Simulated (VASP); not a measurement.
InP (zinc blende): one (111) plane of a periodic stack of 12 atoms is slid along ⟨112⟩ by tilting the cell, in parts of the partial Burgers vector. The ends are relaxed; the steps between are rigid, which overstates the barrier, and the cut lies where the cell's boundary falls. Computed with PBE GGA, VASP's PBE PAW potentials (set 64) (plane waves; VASP). Settings: PREC = Normal, LREAL = Auto, 400 eV cut-off, 6×6×1 Γ-centred mesh, Gaussian smearing of 0.050 eV, potentials In P.

Problem. Give the fault energy along the slip, the stable stacking-fault energy and the barrier.

Solution. The fault at full slip costs 22 mJ/m², and the rigid barrier is 1781 mJ/m², at 0.50 of the slip.
| slip | γ (mJ/m²) |
|---|---|
| 0.000 | 0 |
| 0.125 | 328 |
| 0.250 | 975 |
| 0.375 | 1550 |
| 0.500 | 1781 |
| 0.625 | 1558 |
| 0.750 | 989 |
| 0.875 | 347 |
| 1.000 | 22 |

Runs of the series that failed, ran out of time, didn't relax or are held back are left out, and so is the opposite way of slip.

The cell is a supercell, built from InP (zinc blende).
